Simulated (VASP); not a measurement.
# TiRh (Pm-3m) in VASP: a series of runs

Runs on TiRh. Level: r2SCAN. Tasks: single point.

All numbers are computed with VASP 6.6.1; they aren't measurements. Logs are shortened: lines on timing, memory, paths and dates and some standing lists are left out, and cuts for length are marked.

**1. The structure**

It takes space group Pm-3m (No. 221, cubic). Conventional cell: a = 3.003 Å, b = 3.003 Å, c = 3.003 Å, α = 90.00°, β = 90.00°, γ = 90.00°. Around Ti (site symmetry m-3m) lie 8 Rh at 2.60 Å. Rh (site symmetry m-3m) is surrounded by 8 Ti at 2.60 Å.

The cell was built by a generator and needn't be a form met in nature.

**2. Single point, r2SCAN**

POSCAR

```
TiRh
1.0
    3.0026822791      0.0000000000      0.0000000000
    0.0000000000      3.0026822791      0.0000000000
    0.0000000000      0.0000000000      3.0026822791
Ti Rh
1 1
Direct
    0.0000000000      0.0000000000      0.0000000000
    0.5000000000      0.5000000000      0.5000000000
```

INCAR.step1

```
SYSTEM = TiRh
  ALGO = Normal
  EDIFF = 1E-4
  ENCUT = 520
  GGA = PE
  ISMEAR = 1
  LASPH = .TRUE.
  LCHARG = .FALSE.
  LREAL = .FALSE.
  LWAVE = .TRUE.
  NBANDS = 20
  NELM = 80
  PREC = Accurate
  SIGMA = 0.1
```

INCAR.step2

```
SYSTEM = TiRh
  ALGO = Normal
  EDIFF = 1E-6
  ENCUT = 520
  ISIF = 2
  ISMEAR = 1
  ISTART = 1
  LASPH = .TRUE.
  LCHARG = .FALSE.
  LMIXTAU = .TRUE.
  LREAL = .FALSE.
  LWAVE = .FALSE.
  METAGGA = R2SCAN
  NBANDS = 20
  NELM = 80
  PREC = Accurate
  SIGMA = 0.1
```

KPOINTS

```
k-points
0
G
  7 7 7
  0 0 0
```

Potentials or basis: VASP PAW PBE potentials, release 64 (Ti_sv, Rh_pv).

The run is started by

```
cat potpaw_PBE.64/Ti_sv/POTCAR potpaw_PBE.64/Rh_pv/POTCAR > POTCAR
cp INCAR.step1 INCAR
mpirun -np 1 vasp_std > vasp.out
cp INCAR.step2 INCAR
mpirun -np 1 vasp_std > vasp.out
```

OUTCAR:

```text
SYSTEM = TiRh
   EDIFF = 1E-6
   ENCUT = 520
   ISIF = 2
   ISMEAR = 1
   ISTART = 1
   LASPH = .TRUE.
   LREAL = .FALSE.
   METAGGA = R2SCAN
   NELM = 80
   PREC = Accurate

 ion  position               nearest neighbor table
   1  0.000  0.000  0.000-   2 2.60   2 2.60   2 2.60   2 2.60   2 2.60   2 2.60   2 2.60   2 2.60

   2  0.500  0.500  0.500-   1 2.60   1 2.60   1 2.60   1 2.60   1 2.60   1 2.60   1 2.60   1 2.60

  LATTYP: Found a simple cubic cell.
 ALAT       =     3.0026822791

  Lattice vectors:

 A1 = (   3.0026822791,   0.0000000000,   0.0000000000)
 A2 = (   0.0000000000,   3.0026822791,   0.0000000000)
 A3 = (   0.0000000000,   0.0000000000,   3.0026822791)

Analysis of symmetry for initial positions (statically):
=====================================================================
 Subroutine PRICEL returns:
 Original cell was already a primitive cell.

 Routine SETGRP: Setting up the symmetry group for a
 simple cubic supercell.

 Subroutine GETGRP returns: Found 48 space group operations
 (whereof 48 operations were pure point group operations)
 out of a pool of 48 trial point group operations.

The static configuration has the point symmetry O_h .

Analysis of symmetry for dynamics (positions and initial velocities):
=====================================================================
 Subroutine PRICEL returns:
 Original cell was already a primitive cell.

 Routine SETGRP: Setting up the symmetry group for a
 simple cubic supercell.

 Subroutine GETGRP returns: Found 48 space group operations
 (whereof 48 operations were pure point group operations)
 out of a pool of 48 trial point group operations.

The dynamic configuration has the point symmetry O_h .

 Subroutine INISYM returns: Found 48 space group operations
 (whereof 48 operations are pure point group operations),
 and found     1 'primitive' translations

----------------------------------------------------------------------------------------

                                     Primitive cell

  volume of cell :      27.0725

  direct lattice vectors                    reciprocal lattice vectors
     3.002682279  0.000000000  0.000000000     0.333035569  0.000000000  0.000000000
     0.000000000  3.002682279  0.000000000     0.000000000  0.333035569  0.000000000
     0.000000000  0.000000000  3.002682279     0.000000000  0.000000000  0.333035569

  length of vectors
     3.002682279  3.002682279  3.002682279     0.333035569  0.333035569  0.333035569

[... 74 lines left out ...]
   NELM   =     80;   NELMIN=  2; NELMDL=  0     # of ELM steps
   EDIFF  = 0.1E-05   stopping-criterion for ELM
   LREAL  =      F    real-space projection
   EDIFFG = 0.1E-04   stopping-criterion for IOM
   NSW    =      0    number of steps for IOM
   IBRION =     -1    ionic relax: 0-MD 1-quasi-New 2-CG
   NFREE  =      0    steps in history (QN), initial steepest desc. (CG)
   ISIF   =      2    stress and relaxation
   ISYM   =      2    0-nonsym 1-usesym 2-fastsym
   POTIM  = 0.5000    time-step for ionic-motion
   TEBEG  =    0.0;   TEEND  =   0.0 temperature during run
   PSTRESS=    0.0 pullay stress
   NELECT =      27.0000    total number of electrons
   NUPDOWN=      -1.0000    fix difference up-down
   EMIN   =  10.00;   EMAX   =-10.00  energy-range for DOS
   EFERMI =   0.00;   METHOD = LEGACY
   ISMEAR =     1;   SIGMA  =   0.10  broadening in eV -4-tet -1-fermi 0-gaus
   EFERMI_NEDOS =   21; number of points for ismear=-14 and -15
   IALGO  =     38    algorithm
   IMIX   =      4    mixing-type and parameters
     AMIX     =   0.40;   BMIX     =  1.00
     AMIX_MAG =   1.60;   BMIX_MAG =  1.00
  volume/ion in A,a.u.               =      13.54        91.35
  Fermi-wavevector in a.u.,A,eV,Ry     =   1.635636  3.090904 36.399743  2.675306
  Thomas-Fermi vector in A             =   2.727076
   LORBIT       =      0    0 simple, 1 ext, 2 COOP (PROOUT), +10 PAW based schemes
   METAGGA = R2SCAN    functional components
   LHFCALC =     F    Hartree Fock is set to
   AEXX    =    0.0000 exact exchange contribution
   IVDW    =     0    specifies the selected vdW correction
   LEPSILON=     F    determine dielectric tensor
   LRPA    =     F    only Hartree local field effects (RPA)
 non-spin polarized calculation
 Methfessel and Paxton  Order N= 1 SIGMA  =   0.10
  energy-cutoff  :      520.00
  volume of cell :       27.07
 maximum number of plane-waves:       739
 NGX is ok and might be reduce to    24
   NGX = 11   NGY = 11   NGZ = 11

 number of electron      26.9999989 magnetization

 Free energy of the ion-electron system (eV)
  ---------------------------------------------------
  ext. energy  EPLUGINS =         0.00000000
  ---------------------------------------------------
  free energy    TOTEN  =       -38.46716377 eV

  energy without entropy =      -38.46507145  energy(sigma->0) =      -38.46646633

 E-fermi :  12.5014     XC(G=0): -14.5814

 val. band max:       12.4650080965   @ k =   0.4286   0.4286   0.2857
 cond. band min:      12.5292094509   @ k =   0.4286   0.2857   0.2857
 fundamental gap:      0.0642013544
 Fermi energy:        12.5013990338

 k-point     1 :       0.0000    0.0000    0.0000
  band No.  band energies     occupation
      1     -47.4057      2.00000
      2     -36.2271      2.00000
      3     -36.2271      2.00000
      4     -36.2271      2.00000
      5     -22.4791      2.00000
      6     -22.4791      2.00000
[... 449 lines left out ...]
     19      21.9145      0.00000
     20      21.9145      0.00000

------------------------ aborting loop because EDIFF is reached ----------------------------------------

  FORCE on cell =-STRESS in cart. coord.  units (eV):
  Direction    XX          YY          ZZ          XY          YZ          ZX
  --------------------------------------------------------------------------------------
  -------------------------------------------------------------------------------------
  Total        3.5894093      3.5894093      3.5894093      0.0000000      0.0000000      0.0000000
  in kB      212.4249020    212.4249020    212.4249020      0.0000000      0.0000000      0.0000000
  external PRESSURE =     212.4249020 kB  Pullay stress =       0.0000000 kB

 VOLUME and BASIS-vectors are now :
 -----------------------------------------------------------------------------
  energy-cutoff  :      520.00
  volume of cell :       27.07
      direct lattice vectors                 reciprocal lattice vectors
     3.002682279  0.000000000  0.000000000     0.333035569  0.000000000  0.000000000
     0.000000000  3.002682279  0.000000000     0.000000000  0.333035569  0.000000000
     0.000000000  0.000000000  3.002682279     0.000000000  0.000000000  0.333035569

 POSITION                                       TOTAL-FORCE (eV/Angst)
 -----------------------------------------------------------------------------------
      0.00000      0.00000      0.00000         0.000000      0.000000      0.000000
      1.50134      1.50134      1.50134         0.000000      0.000000      0.000000
 -----------------------------------------------------------------------------------
    total drift:                                0.000000      0.000000     -0.000000

  FREE ENERGIE OF THE ION-ELECTRON SYSTEM (eV)
  ---------------------------------------------------
  free  energy   TOTEN  =       -38.4671637721 eV

  energy  without entropy=      -38.4650714540  energy(sigma->0) =      -38.46646633
```

Wall time 16 s (1 thread of Intel Xeon 6975P-C (Granite Rapids), shared host); peak memory 0.15 GiB.

Results:

| Property | Result |
| --- | --- |
| Free energy | -38.4672 eV |
| Pressure | 21.2 GPa |
| Band gap on the k mesh | none (metal or under the smearing width) |

Levels at points of the mesh, in eV from the Fermi level:
```
           k point  band 10  band 11  band 12  band 13  band 14  band 15  band 16  band 17
(0.00, 0.00, 0.00)    -6.43    -2.96    -2.96    -2.96     0.87     0.87     2.88     2.88
```

Caveat: so large a pressure means that the cell lies far from this level's equilibrium, or that cutoff or potentials fall short; the potentials were made for another functional, which shifts forces and pressure.

**3. Single point, r2SCAN**

This run uses another cell than the first one, of 14.06 Å³/atom, 1.039 times its volume.

POSCAR

```
TiRh
1.0
    3.0411774059      0.0000000000      0.0000000000
    0.0000000000      3.0411774059      0.0000000000
    0.0000000000      0.0000000000      3.0411774059
Ti Rh
1 1
Direct
    0.0000000000      0.0000000000      0.0000000000
    0.5000000000      0.5000000000      0.5000000000
```

INCAR.step1

```
SYSTEM = TiRh
PREC = Accurate ; ENCUT = 520
ISMEAR = 1 ; SIGMA = 0.1
LREAL = .False. ; LASPH = .True.
NELM = 100 ; NBANDS = 20
GGA = PE ; ALGO = Normal
EDIFF = 1E-4 ; LWAVE = .True.
LCHARG = .False.
```

INCAR.step2

```
SYSTEM = TiRh
PREC = Accurate ; ENCUT = 520
EDIFF = 1E-7 ; ISMEAR = 1
SIGMA = 0.1 ; LREAL = .False.
LASPH = .True. ; NELM = 100
ALGO = Normal ; ISIF = 2
LWAVE = .False. ; LCHARG = .False.
METAGGA = R2SCAN ; LMIXTAU = .True.
NBANDS = 20 ; ISTART = 1
```

KPOINTS

```
Automatic mesh
0
Gamma
  7 7 7
  0 0 0
```

Potentials or basis: VASP PAW PBE potentials, release 64 (Ti_sv, Rh_pv).

The run is started by

```
cat potpaw_PBE.64/Ti_sv/POTCAR potpaw_PBE.64/Rh_pv/POTCAR > POTCAR
cp INCAR.step1 INCAR
mpirun -np 1 vasp_std > vasp.out
cp INCAR.step2 INCAR
mpirun -np 1 vasp_std > vasp.out
```

Wall time 18 s (1 thread of Intel Xeon 6975P-C (Granite Rapids), shared host); peak memory 0.14 GiB.

It converged, with:

```
Free energy            : -38.5730 eV
Pressure               : 11.0 GPa
Band gap on the k mesh : none (metal or under the smearing width)
```

Levels at points of the mesh, in eV from the Fermi level:
```tsv
k point	band 9	band 10	band 11	band 12	band 13	band 14	band 15	band 16	band 17	band 18
(0.00, 0.00, 0.00)	-6.09	-6.09	-2.82	-2.82	-2.82	0.85	0.85	2.74	2.74	2.74
```

Caveat: the PAW data sets were made with another functional, which shifts forces and pressure a little.

**4. Single point, r2SCAN**

This run uses another cell than the first one, of 14.37 Å³/atom, 1.061 times its volume.

POSCAR

```
TiRh
1.0
    3.0629625607      0.0000000000      0.0000000000
    0.0000000000      3.0629625607      0.0000000000
    0.0000000000      0.0000000000      3.0629625607
Ti Rh
1 1
Direct
    0.0000000000      0.0000000000      0.0000000000
    0.5000000000      0.5000000000      0.5000000000
```

INCAR.step1

```
SYSTEM = TiRh
PREC = Accurate
ENCUT = 520
ISMEAR = 1
SIGMA = 0.1
LREAL = .False.
LASPH = .True.
NELM = 60
NBANDS = 20
GGA = PE
ALGO = Normal
EDIFF = 1E-4
LWAVE = .True.
LCHARG = .False.
```

INCAR.step2

```
SYSTEM = TiRh
PREC = Accurate
ENCUT = 520
EDIFF = 1E-6
ISMEAR = 1
SIGMA = 0.1
LREAL = .False.
LASPH = .True.
NELM = 60
ALGO = Normal
ISIF = 2
LWAVE = .False.
LCHARG = .False.
METAGGA = R2SCAN
LMIXTAU = .True.
NBANDS = 20
ISTART = 1
```

KPOINTS is that of step 3.

The run is started by

```
cat potpaw_PBE.64/Ti_sv/POTCAR potpaw_PBE.64/Rh_pv/POTCAR > POTCAR
cp INCAR.step1 INCAR
mpirun -np 1 vasp_std > vasp.out
cp INCAR.step2 INCAR
mpirun -np 1 vasp_std > vasp.out
```

Run time: 17 s. Hardware: 1 thread of Intel Xeon 6975P-C (Granite Rapids), shared host; peak memory 0.14 GiB.

The run converged. Its results:

```
Free energy            : -38.6057 eV
Pressure               : 6.0 GPa
Band gap on the k mesh : none (metal or under the smearing width)
```

Levels at points of the mesh, in eV from the Fermi level:
```tsv
k point	band 11	band 12	band 13	band 14	band 15	band 16
(0.00, 0.00, 0.00)	-2.74	-2.74	-2.74	0.84	0.84	2.66
```

Caveat: the PAW data sets were made with another functional, which shifts forces and pressure a little.

**5. Single point, r2SCAN**

This run uses another cell than the first one, of 14.72 Å³/atom, 1.087 times its volume.

POSCAR

```
TiRh
1.0
    3.0874930454      0.0000000000      0.0000000000
    0.0000000000      3.0874930454      0.0000000000
    0.0000000000      0.0000000000      3.0874930454
Ti Rh
1 1
Direct
    0.0000000000      0.0000000000      0.0000000000
    0.5000000000      0.5000000000      0.5000000000
```

INCAR.step1

```
  PREC = Accurate
  ENCUT = 520
  ISMEAR = 1
  SIGMA = 0.1
  LREAL = F
  LASPH = T
  NELM = 100
  NBANDS = 20
  GGA = PE
  ALGO = Normal
  EDIFF = 1E-4
  LWAVE = T
  LCHARG = F
```

INCAR.step2

```
  PREC = Accurate
  ENCUT = 520
  EDIFF = 1E-6
  ISMEAR = 1
  SIGMA = 0.1
  LREAL = F
  LASPH = T
  NELM = 100
  ALGO = Normal
  ISIF = 2
  LWAVE = F
  LCHARG = T
  METAGGA = R2SCAN
  LMIXTAU = T
  LELF = T
  LVHAR = T
  NBANDS = 20
  ISTART = 1
```

KPOINTS

```
regular mesh
0
Gamma
  7 7 7
```

The run is started by

```
cat potpaw_PBE.64/Ti_sv/POTCAR potpaw_PBE.64/Rh_pv/POTCAR > POTCAR
cp INCAR.step1 INCAR
mpirun -np 1 vasp_std > vasp.out
cp INCAR.step2 INCAR
mpirun -np 1 vasp_std > vasp.out
```

It took 18 s on 1 thread of Intel Xeon 6975P-C (Granite Rapids), shared host; peak memory 0.14 GiB.

Results (log left out):

- Free energy: -38.6209 eV
- Pressure: 0.9 GPa
- Band gap on the k mesh: none (metal or under the smearing width)

Levels at points of the mesh, in eV from the Fermi level:
| k point | band 11 | band 12 | band 13 | band 14 | band 15 | band 16 |
| --- | --- | --- | --- | --- | --- | --- |
| (0.00, 0.00, 0.00) | -2.66 | -2.66 | -2.66 | 0.82 | 0.82 | 2.57 |

Caveat: the PAW data sets were made with another functional, which shifts forces and pressure a little.

**6. The runs side by side**

| cell | gap on the mesh (eV) | pressure (GPa) |
| --- | --- | --- |
| Pm-3m, 13.54 Å³/atom | none | 21.2 |
| Pm-3m, 14.06 Å³/atom | none | 11.0 |
| Pm-3m, 14.37 Å³/atom | none | 6.0 |
| Pm-3m, 14.72 Å³/atom | none | 0.9 |

Alike in all rows: task single point; level r2SCAN; potentials or basis VASP PAW PBE potentials, release 64 (Ti_sv, Rh_pv); no spin polarisation; k mesh 7 × 7 × 7; cutoff (eV) 520; smearing methfessel-paxton 0.1 eV.

Every run on the cell as given and a fine mesh finds a metal.

Caveats: the PAW data sets were made with another functional, which shifts forces and pressure a little (some runs); so large a pressure means that the cell lies far from this level's equilibrium, or that cutoff or potentials fall short (some runs); the potentials were made for another functional, which shifts forces and pressure (some runs).

Absolute energies hang on the potentials; compare differences alone.
